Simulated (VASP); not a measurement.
OSZICAR of a VASP run on Mg$_{2}$Ge (antifluorite):

OSZICAR:
```
       N       E                     dE             d eps       ncg     rms          rms(c)
DAV:   1     0.826261128083E+02    0.82626E+02   -0.91208E+03   525   0.234E+03
DAV:   2     0.142632496507E+01   -0.81200E+02   -0.79136E+02   535   0.437E+02
DAV:   3    -0.850770222299E+01   -0.99340E+01   -0.98882E+01   655   0.101E+02
DAV:   4    -0.880268313399E+01   -0.29498E+00   -0.29482E+00   585   0.181E+01
DAV:   5    -0.880910771869E+01   -0.64246E-02   -0.64243E-02   687   0.296E+00    0.331E+00
DAV:   6    -0.841211609800E+01    0.39699E+00   -0.55149E-01   630   0.428E+00    0.175E+00
DAV:   7    -0.832778330765E+01    0.84333E-01   -0.28647E-01   650   0.379E+00    0.537E-01
DAV:   8    -0.832859645772E+01   -0.81315E-03   -0.16677E-02   615   0.228E+00    0.129E-01
DAV:   9    -0.832854000557E+01    0.56452E-04   -0.11189E-03   650   0.662E-01    0.255E-02
DAV:  10    -0.832855840315E+01   -0.18398E-04   -0.61223E-05   570   0.864E-02    0.107E-02
DAV:  11    -0.832856462764E+01   -0.62245E-05   -0.13669E-05   580   0.468E-02    0.309E-03
DAV:  12    -0.832856479046E+01   -0.16281E-06   -0.15079E-06   630   0.150E-02    0.108E-03
DAV:  13    -0.832856466240E+01    0.12806E-06   -0.13196E-07   548   0.265E-03    0.370E-04
DAV:  14    -0.832856460910E+01    0.53295E-07   -0.14072E-08   330   0.134E-03
   1 F= -.92534406E+01 E0= -.92534406E+01  d E =0.000000E+00
```

Q: Which electronic solver shows in the log?

A: It is blocked Davidson (ALGO = Normal, or the opening steps of other solvers). The INCAR had ALGO = Normal.

Q: Can the final energy be trusted as converged?

A: The run converged. It stopped with EDIFF = 1E-7, NELM = 100 (PBE GGA with D3 dispersion (Becke-Johnson damping), plane waves, VASP's PBE PAW potentials (set 64)).

The compound is Mg2Ge in the antifluorite structure. It was relaxed first.
